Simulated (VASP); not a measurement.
# Al31Si (Pm-3m) in VASP: notebook

One crystal, Al31Si, is run at these levels: PBEsol; tasks: relaxation of cell and atoms.

All numbers are computed with VASP 6.6.1; they aren't measurements. Logs are shortened: lines on timing, memory, paths and dates and some standing lists are left out, and cuts for length are marked.

### Step 1. Starting point

The structure is cubic, space group Pm-3m (No. 221). The conventional cell has a = 8.085 Å, b = 8.085 Å, c = 8.085 Å, α = 90.00°, β = 90.00°, γ = 90.00°. Si (site symmetry m-3m) has 12 Al at 2.86 Å as nearest neighbours. Around Al (site symmetry mm2) lie 1 Si at 2.86 Å and 11 Al at 2.86 Å. Al (site symmetry 4/mmm) is surrounded by 12 Al at 2.86 Å. Around Al (site symmetry mm2) lie 12 Al at 2.86 Å. Around Al (site symmetry 4/mmm) lie 12 Al at 2.86 Å. Al (site symmetry m-3m) is surrounded by 12 Al at 2.86 Å.

The cell was built by a generator and needn't be a form met in nature.

### Step 2. Relaxation of cell and atoms, PBEsol

INCAR reads:

```
SYSTEM = Al31Si
PREC     = Accurate       ! precision mode
ENCUT    = 600            ! plane-wave cutoff, eV
EDIFF    = 1E-6           ! SCF threshold, eV
ISMEAR   = 1              ! smearing method
SIGMA    = 0.1            ! smearing width, eV
LREAL    = Auto         
LASPH    = .TRUE.         ! aspherical terms in the spheres
NELM     = 80             ! most SCF steps
ALGO     = Normal         ! electronic algorithm
ISIF     = 3              ! what is computed and relaxed
LWAVE    = .FALSE.        ! write WAVECAR
LCHARG   = .FALSE.        ! write CHGCAR
GGA      = PS             ! functional
IBRION   = 2              ! ionic algorithm
NSW      = 90             ! ionic steps
EDIFFG   = -0.01          ! ionic threshold
LUSENCCL = .FALSE.
```

KPOINTS reads:

```
Automatic mesh
0
G
  6 6 6
  0 0 0
```

POSCAR reads:

```
Al31Si
1.0
    8.0849731900      0.0000000000      0.0000000000
    0.0000000000     -8.0849731900      0.0000000000
    0.0000000000      0.0000000000     -8.0849731900
Si Al
1 31
Direct
    0.5000000000      0.7500000000      0.7500000000
    0.7500000000      0.5000000000      0.7500000000
    0.7500000000      0.7500000000      0.5000000000
    0.0000000000      0.7500000000      0.7500000000
    0.2500000000      0.5000000000      0.7500000000
    0.5000000000      0.2500000000      0.7500000000
    0.7500000000      0.0000000000      0.7500000000
    0.2500000000      0.7500000000      0.5000000000
    0.5000000000      0.5000000000      0.5000000000
    0.7500000000      0.2500000000      0.5000000000
    0.5000000000      0.7500000000      0.2500000000
    0.7500000000      0.5000000000      0.2500000000
    0.7500000000      0.7500000000      0.0000000000
    0.0000000000      0.2500000000      0.7500000000
    0.2500000000      0.0000000000      0.7500000000
    0.0000000000      0.5000000000      0.5000000000
    0.2500000000      0.2500000000      0.5000000000
    0.5000000000      0.0000000000      0.5000000000
    0.0000000000      0.7500000000      0.2500000000
    0.2500000000      0.5000000000      0.2500000000
    0.5000000000      0.2500000000      0.2500000000
    0.7500000000      0.0000000000      0.2500000000
    0.2500000000      0.7500000000      0.0000000000
    0.5000000000      0.5000000000      0.0000000000
    0.7500000000      0.2500000000      0.0000000000
    0.0000000000      0.0000000000      0.5000000000
    0.0000000000      0.2500000000      0.2500000000
    0.2500000000      0.0000000000      0.2500000000
    0.0000000000      0.5000000000      0.0000000000
    0.2500000000      0.2500000000      0.0000000000
    0.5000000000      0.0000000000      0.0000000000
    0.0000000000      0.0000000000      0.0000000000
```

Potentials or basis: VASP PAW PBE potentials, release 64 (Si, Al).

Started as:

```sh
> cat potpaw_PBE.64/Si/POTCAR potpaw_PBE.64/Al/POTCAR > POTCAR
> mpirun -np 1 vasp_std > vasp.out
```

OUTCAR:

```text
SYSTEM = Al31Si
   PREC = Accurate
   ENCUT = 600
   EDIFF = 1E-6
   ISMEAR = 1
   LREAL = Auto
   LASPH = .TRUE.
   NELM = 80
   ISIF = 3
   GGA = PS
   IBRION = 2
   NSW = 90
   EDIFFG = -0.01

 ion  position               nearest neighbor table
   1  0.500  0.750  0.750-   2 2.86   3 2.86   5 2.86   7 2.86   8 2.86   9 2.86  13 2.86  15 2.86
                            18 2.86  23 2.86  24 2.86  31 2.86
   2  0.750  0.500  0.750-   1 2.86   3 2.86   4 2.86   6 2.86   9 2.86  10 2.86  13 2.86  14 2.86
                            16 2.86  24 2.86  25 2.86  29 2.86
   3  0.750  0.750  0.500-   1 2.86   2 2.86   4 2.86   7 2.86   9 2.86  11 2.86  12 2.86  16 2.86
                            18 2.86  19 2.86  22 2.86  26 2.86
   4  0.000  0.750  0.750-   2 2.86   3 2.86   5 2.86   7 2.86   8 2.86  13 2.86  15 2.86  16 2.86
                            23 2.86  26 2.86  29 2.86  32 2.86
   5  0.250  0.500  0.750-   1 2.86   4 2.86   6 2.86   8 2.86   9 2.86  14 2.86  16 2.86  17 2.86
                            23 2.86  24 2.86  29 2.86  30 2.86
   6  0.500  0.250  0.750-   2 2.86   5 2.86   7 2.86   9 2.86  10 2.86  15 2.86  17 2.86  18 2.86
                            24 2.86  25 2.86  30 2.86  31 2.86
   7  0.750  0.000  0.750-   1 2.86   3 2.86   4 2.86   6 2.86  10 2.86  13 2.86  14 2.86  18 2.86
                            25 2.86  26 2.86  31 2.86  32 2.86
   8  0.250  0.750  0.500-   1 2.86   4 2.86   5 2.86   9 2.86  11 2.86  15 2.86  16 2.86  18 2.86
                            19 2.86  20 2.86  26 2.86  28 2.86
   9  0.500  0.500  0.500-   1 2.86   2 2.86   3 2.86   5 2.86   6 2.86   8 2.86  10 2.86  11 2.86
[... 33 lines left out ...]
  26  0.000  0.000  0.500-   3 2.86   4 2.86   7 2.86   8 2.86  10 2.86  14 2.86  15 2.86  17 2.86
                            19 2.86  22 2.86  27 2.86  28 2.86
  27  0.000  0.250  0.250-  10 2.86  12 2.86  16 2.86  17 2.86  20 2.86  22 2.86  25 2.86  26 2.86
                            28 2.86  29 2.86  30 2.86  32 2.86
  28  0.250  0.000  0.250-   8 2.86  11 2.86  17 2.86  18 2.86  19 2.86  21 2.86  23 2.86  26 2.86
                            27 2.86  30 2.86  31 2.86  32 2.86
  29  0.000  0.500  0.000-   2 2.86   4 2.86   5 2.86  12 2.86  13 2.86  14 2.86  19 2.86  20 2.86
                            23 2.86  25 2.86  27 2.86  30 2.86
  30  0.250  0.250  0.000-   5 2.86   6 2.86  14 2.86  15 2.86  20 2.86  21 2.86  24 2.86  27 2.86
                            28 2.86  29 2.86  31 2.86  32 2.86
  31  0.500  0.000  0.000-   1 2.86   6 2.86   7 2.86  11 2.86  13 2.86  15 2.86  21 2.86  22 2.86
                            23 2.86  25 2.86  28 2.86  30 2.86
  32  0.000  0.000  0.000-   4 2.86   7 2.86  13 2.86  14 2.86  15 2.86  19 2.86  22 2.86  23 2.86
                            25 2.86  27 2.86  28 2.86  30 2.86

  LATTYP: Found a simple cubic cell.
 ALAT       =     8.0849731900

  Lattice vectors:

 A1 = (   8.0849731900,   0.0000000000,   0.0000000000)
 A2 = (   0.0000000000,  -8.0849731900,   0.0000000000)
 A3 = (   0.0000000000,   0.0000000000,  -8.0849731900)

Analysis of symmetry for initial positions (statically):
=====================================================================
 Subroutine PRICEL returns:
 Original cell was already a primitive cell.

 Routine SETGRP: Setting up the symmetry group for a
 simple cubic supercell.

 Subroutine GETGRP returns: Found 48 space group operations
 (whereof  4 operations were pure point group operations)
 out of a pool of 48 trial point group operations.

The static configuration has the point symmetry C_2v.
 The point group associated with its full space group is O_h .

Analysis of symmetry for dynamics (positions and initial velocities):
=====================================================================
 Subroutine PRICEL returns:
 Original cell was already a primitive cell.

 Routine SETGRP: Setting up the symmetry group for a
 simple cubic supercell.

 Subroutine GETGRP returns: Found 48 space group operations
 (whereof  4 operations were pure point group operations)
[... 43 lines left out ...]
   PSTRESS=    0.0 pullay stress
   NELECT =      97.0000    total number of electrons
   NUPDOWN=      -1.0000    fix difference up-down
   EMIN   =  10.00;   EMAX   =-10.00  energy-range for DOS
   EFERMI =   0.00;   METHOD = LEGACY
   ISMEAR =     1;   SIGMA  =   0.10  broadening in eV -4-tet -1-fermi 0-gaus
   EFERMI_NEDOS =   21; number of points for ismear=-14 and -15
   IALGO  =     38    algorithm
   IMIX   =      4    mixing-type and parameters
     AMIX     =   0.40;   BMIX     =  1.00
     AMIX_MAG =   1.60;   BMIX_MAG =  1.00
  volume/ion in A,a.u.               =      16.52       111.45
  Fermi-wavevector in a.u.,A,eV,Ry     =   0.930365  1.758135 11.776925  0.865580
  Thomas-Fermi vector in A             =   2.056746
   LORBIT       =      0    0 simple, 1 ext, 2 COOP (PROOUT), +10 PAW based schemes
   GGA     = PS    functional components
   LHFCALC =     F    Hartree Fock is set to
   AEXX    =    0.0000 exact exchange contribution
   IVDW    =     0    specifies the selected vdW correction
   LEPSILON=     F    determine dielectric tensor
   LRPA    =     F    only Hartree local field effects (RPA)
 conjugate gradient relaxation of ions
 non-spin polarized calculation
 Methfessel and Paxton  Order N= 1 SIGMA  =   0.10
  energy-cutoff  :      600.00
  volume of cell :      528.49
 maximum number of plane-waves:     17670
 NGX is ok and might be reduce to    70
   NGX = 33   NGY = 33   NGZ = 33

--------------------------------------- Ionic step        1  -------------------------------------------

 number of electron      96.9999999 magnetization

 Free energy of the ion-electron system (eV)
  ---------------------------------------------------
  ext. energy  EPLUGINS =         0.00000000
  ---------------------------------------------------
  free energy    TOTEN  =      -132.15473289 eV

  energy without entropy =     -132.13911940  energy(sigma->0) =     -132.14952839

------------------------ aborting loop because EDIFF is reached ----------------------------------------

  FORCE on cell =-STRESS in cart. coord.  units (eV):
  Direction    XX          YY          ZZ          XY          YZ          ZX
  --------------------------------------------------------------------------------------
  -------------------------------------------------------------------------------------
  Total       -6.6667548     -6.6667548     -6.6667548     -0.0000000     -0.0000000     -0.0000000
  in kB      -20.2110702    -20.2110702    -20.2110702     -0.0000000     -0.0000000     -0.0000000
  external PRESSURE =     -20.2110702 kB  Pullay stress =       0.0000000 kB
[... 383 lines left out ...]
--------------------------------------- Ionic step        7  -------------------------------------------

 number of electron      96.9999999 magnetization

 Free energy of the ion-electron system (eV)
  ---------------------------------------------------
  ext. energy  EPLUGINS =         0.00000000
  ---------------------------------------------------
  free energy    TOTEN  =      -132.25182019 eV

  energy without entropy =     -132.23656775  energy(sigma->0) =     -132.24673605

 E-fermi :   8.2092     XC(G=0): -10.3657

 val. band max:        8.1938767250   @ k =   0.3333   0.0000   0.0000
 cond. band min:       8.2125336120   @ k =   0.3333   0.1667   0.1667
 fundamental gap:      0.0186568870
 Fermi energy:         8.2092311576

 k-point     1 :       0.0000    0.0000    0.0000
  band No.  band energies     occupation
      1      -3.2148      2.00000
      2      -1.4307      2.00000
      3      -0.8134      2.00000
      4      -0.8134      2.00000
      5      -0.8134      2.00000
      6      -0.7658      2.00000
[... 1249 lines left out ...]
     59      11.3562      0.00000
     60      11.3562      0.00000
 [bands above 60 left out]

------------------------ aborting loop because EDIFF is reached ----------------------------------------

  FORCE on cell =-STRESS in cart. coord.  units (eV):
  Direction    XX          YY          ZZ          XY          YZ          ZX
  --------------------------------------------------------------------------------------
  -------------------------------------------------------------------------------------
  Total        0.0370910      0.0370910      0.0370910      0.0000000      0.0000000     -0.0000000
  in kB        0.1154936      0.1154936      0.1154936      0.0000000      0.0000000     -0.0000000
  external PRESSURE =       0.1154936 kB  Pullay stress =       0.0000000 kB
[... 47 lines left out ...]
  FREE ENERGIE OF THE ION-ELECTRON SYSTEM (eV)
  ---------------------------------------------------
  free  energy   TOTEN  =      -132.2518201927 eV

  energy  without entropy=     -132.2365677509  energy(sigma->0) =     -132.24673605

 reached required accuracy - stopping structural energy minimisation
```

It took 25 min on 1 × NVIDIA H100 80GB with 1 thread of AMD EPYC 7R13 (Zen 3), shared host; peak memory 1.9 GiB.

What came out:

| Property | Result |
| --- | --- |
| Free energy | -132.2518 eV |
| Relaxed volume | 16.08 Å³/atom |
| Relaxed cell | a = 8.013 Å, b = 8.013 Å, c = 8.013 Å, α = 90.00°, β = 90.00°, γ = 90.00° |
| Space group after relaxing (to 0.05 Å) | Pm-3m (No. 221) |
| Energy gained by relaxing | 3.0 meV/atom |
| Ionic steps | 7 |
| Pressure after relaxing | 0.0 GPa |
| Band gap on the k mesh | none (metal or under the smearing width) |

The path:
```csv
step,energy change (eV),largest force (eV/Å),pressure (GPa),volume (Å³)
1,0.0000,0.0824,-2.02,528.49
2,-0.0910,0.0653,0.30,512.71
3,-0.0925,0.0671,0.04,514.39
4,-0.0925,0.0680,0.00,514.67
5,-0.0947,0.0476,-0.01,514.71
6,-0.0969,0.0136,-0.03,514.81
7,-0.0971,0.0098,0.01,514.54
```

Final structure:
```
Si Al
1.0
     8.01322    0.00000    0.00000
     0.00000   -8.01322    0.00000
     0.00000    0.00000   -8.01322
Si Al
1 31
Direct
  0.50000 0.75000 0.75000
  0.74873 0.50127 0.75000
  0.74873 0.75000 0.50127
  0.00000 0.75000 0.75000
  0.25127 0.50127 0.75000
  0.50000 0.25000 0.75000
  0.74873 0.99873 0.75000
  0.25127 0.75000 0.50127
  0.50000 0.50127 0.50127
  0.74981 0.25000 0.50019
  0.50000 0.75000 0.25000
  0.74981 0.50019 0.25000
  0.74873 0.75000 0.99873
  0.00000 0.25000 0.75000
  0.25127 0.99873 0.75000
  0.00000 0.50019 0.50019
  0.25019 0.25000 0.50019
  0.50000 0.99873 0.50127
  0.00000 0.75000 0.25000
  0.25019 0.50019 0.25000
  0.50000 0.25000 0.25000
  0.74981 0.99981 0.25000
  0.25127 0.75000 0.99873
  0.50000 0.50127 0.99873
  0.74981 0.25000 0.99981
  0.00000 0.99981 0.50019
  0.00000 0.25000 0.25000
  0.25019 0.99981 0.25000
  0.00000 0.50019 0.99981
  0.25019 0.25000 0.99981
  0.50000 0.99873 0.99873
  0.00000 0.99981 0.99981
```

Caveat: the PAW data sets were made with another functional, which shifts forces and pressure a little.

### Step 3. Relaxation of cell and atoms, PBEsol

This run uses another cell than the first one, of 16.08 Å³/atom, 0.974 times its volume.

Changes to INCAR since step 2:

```diff
@@ -3,3 +3,3 @@
 ENCUT    = 600            ! plane-wave cutoff, eV
-EDIFF    = 1E-6           ! SCF threshold, eV
+EDIFF    = 1E-7           ! SCF threshold, eV
 ISMEAR   = 1              ! smearing method
@@ -16,3 +16,3 @@
 NSW      = 90             ! ionic steps
-EDIFFG   = -0.01          ! ionic threshold
+EDIFFG   = -0.005         ! ionic threshold
 LUSENCCL = .FALSE.
```

KPOINTS is that of step 2.

POSCAR reads:

```
Al31Si                                  
1.0
    8.0132205827     -0.0000000000     -0.0000000000
   -0.0000000000     -8.0132205827     -0.0000000000
    0.0000000000      0.0000000000     -8.0132205827
  Si              Al            
     1    31
Direct
     0.5000000000000000    0.7500000000000000    0.7500000000000000
     0.7487301104449007    0.5012698895550993    0.7500000000000000
     0.7487301104449007    0.7500000000000000    0.5012698895550993
     0.0000000000000000    0.7500000000000000    0.7500000000000000
     0.2512698895550993    0.5012698895550993    0.7500000000000000
     0.5000000000000000    0.2500000000000000    0.7500000000000000
     0.7487301104449007    0.9987301104449007    0.7500000000000000
     0.2512698895550993    0.7500000000000000    0.5012698895550993
     0.5000000000000000    0.5012698895550993    0.5012698895550993
     0.7498105724844856    0.2500000000000000    0.5001894275155144
     0.5000000000000000    0.7500000000000000    0.2500000000000000
     0.7498105724844856    0.5001894275155144    0.2500000000000000
     0.7487301104449007    0.7500000000000000    0.9987301104449007
     0.0000000000000000    0.2500000000000000    0.7500000000000000
     0.2512698895550993    0.9987301104449007    0.7500000000000000
     0.0000000000000000    0.5001894275155144    0.5001894275155144
     0.2501894275155144    0.2500000000000000    0.5001894275155144
     0.5000000000000000    0.9987301104449007    0.5012698895550993
     0.0000000000000000    0.7500000000000000    0.2500000000000000
     0.2501894275155144    0.5001894275155144    0.2500000000000000
     0.5000000000000000    0.2500000000000000    0.2500000000000000
     0.7498105724844856    0.9998105724844856    0.2500000000000000
     0.2512698895550993    0.7500000000000000    0.9987301104449007
     0.5000000000000000    0.5012698895550993    0.9987301104449007
     0.7498105724844856    0.2500000000000000    0.9998105724844856
     0.0000000000000000    0.9998105724844856    0.5001894275155144
     0.0000000000000000    0.2500000000000000    0.2500000000000000
     0.2501894275155144    0.9998105724844856    0.2500000000000000
     0.0000000000000000    0.5001894275155144    0.9998105724844856
     0.2501894275155144    0.2500000000000000    0.9998105724844856
     0.5000000000000000    0.9987301104449007    0.9987301104449007
     0.0000000000000000    0.9998105724844856    0.9998105724844856
```

Potentials or basis: VASP PAW PBE potentials, release 64 (Si, Al).

Started as:

```sh
> cat potpaw_PBE.64/Si/POTCAR potpaw_PBE.64/Al/POTCAR > POTCAR
> mpirun -np 1 vasp_std > vasp.out
```

Run time: 13 min. Hardware: 1 × NVIDIA H100 80GB with 1 thread of AMD EPYC 7R13 (Zen 3), shared host; peak memory 1.8 GiB.

Results (log left out):

```yaml
Free_energy: -132.2504 eV
Relaxed_volume: 16.09 Å³/atom
Relaxed_cell: a = 8.015 Å, b = 8.015 Å, c = 8.015 Å, α = 90.00°, β = 90.00°, γ = 90.00°
Space_group_after_relaxing_to_0.05_Å: Pm-3m (No. 221)
Energy_gained_by_relaxing: 0.0 meV/atom
Ionic_steps: 3
Pressure_after_relaxing: 0.0 GPa
Largest_force_after_relaxing: 0.004 eV/Å
Band_gap_on_the_k_mesh: none (metal or under the smearing width)
```

Forces in eV/Å, atoms in the order of the input:
```
Si   0.000  0.000  0.000
Al  -0.001 -0.001  0.000
Al  -0.001  0.000 -0.001
Al   0.000  0.000  0.000
Al   0.001 -0.001  0.000
Al   0.000  0.000  0.000
Al  -0.001  0.001  0.000
Al   0.001  0.000 -0.001
Al   0.000 -0.001 -0.001
Al  -0.003  0.000 -0.003
Al   0.000  0.000  0.000
Al  -0.003 -0.003  0.000
Al  -0.001  0.000  0.001
Al   0.000  0.000  0.000
Al   0.001  0.001  0.000
Al   0.000 -0.003 -0.003
Al   0.003  0.000 -0.003
Al   0.000  0.001 -0.001
Al   0.000  0.000  0.000
Al   0.003 -0.003  0.000
Al   0.000  0.000  0.000
Al  -0.003  0.003  0.000
Al   0.001  0.000  0.001
Al   0.000 -0.001  0.001
Al  -0.003  0.000  0.003
Al   0.000  0.003 -0.003
Al   0.000  0.000  0.000
Al   0.003  0.003  0.000
Al   0.000 -0.003  0.003
Al   0.003  0.000  0.003
Al   0.000  0.001  0.001
Al   0.000  0.003  0.003
```

Final structure:
```
Si Al
1.0
     8.01491    0.00000    0.00000
     0.00000   -8.01491    0.00000
     0.00000    0.00000   -8.01491
Si Al
1 31
Direct
  0.50000 0.75000 0.75000
  0.74872 0.50128 0.75000
  0.74872 0.75000 0.50128
  0.00000 0.75000 0.75000
  0.25128 0.50128 0.75000
  0.50000 0.25000 0.75000
  0.74872 0.99872 0.75000
  0.25128 0.75000 0.50128
  0.50000 0.50128 0.50128
  0.74976 0.25000 0.50024
  0.50000 0.75000 0.25000
  0.74976 0.50024 0.25000
  0.74872 0.75000 0.99872
  0.00000 0.25000 0.75000
  0.25128 0.99872 0.75000
  0.00000 0.50024 0.50024
  0.25024 0.25000 0.50024
  0.50000 0.99872 0.50128
  0.00000 0.75000 0.25000
  0.25024 0.50024 0.25000
  0.50000 0.25000 0.25000
  0.74976 0.99976 0.25000
  0.25128 0.75000 0.99872
  0.50000 0.50128 0.99872
  0.74976 0.25000 0.99976
  0.00000 0.99976 0.50024
  0.00000 0.25000 0.25000
  0.25024 0.99976 0.25000
  0.00000 0.50024 0.99976
  0.25024 0.25000 0.99976
  0.50000 0.99872 0.99872
  0.00000 0.99976 0.99976
```

Levels at points of the mesh, in eV from the Fermi level:
| k point | band 46 | band 47 | band 48 | band 49 | band 50 | band 51 |
| --- | --- | --- | --- | --- | --- | --- |
| (0.00, 0.00, 0.00) | 0.06 | 0.06 | 0.06 | 0.10 | 0.10 | 0.18 |
| (0.50, 0.00, 0.00) | -0.58 | -0.37 | -0.32 | -0.32 | -0.30 | -0.30 |
| (0.50, 0.50, 0.00) | -0.32 | -0.32 | -0.31 | 0.70 | 0.70 | 0.73 |
| (0.50, 0.50, 0.50) | -0.73 | -0.73 | -0.73 | -0.72 | -0.72 | -0.71 |

Caveat: the PAW data sets were made with another functional, which shifts forces and pressure a little.
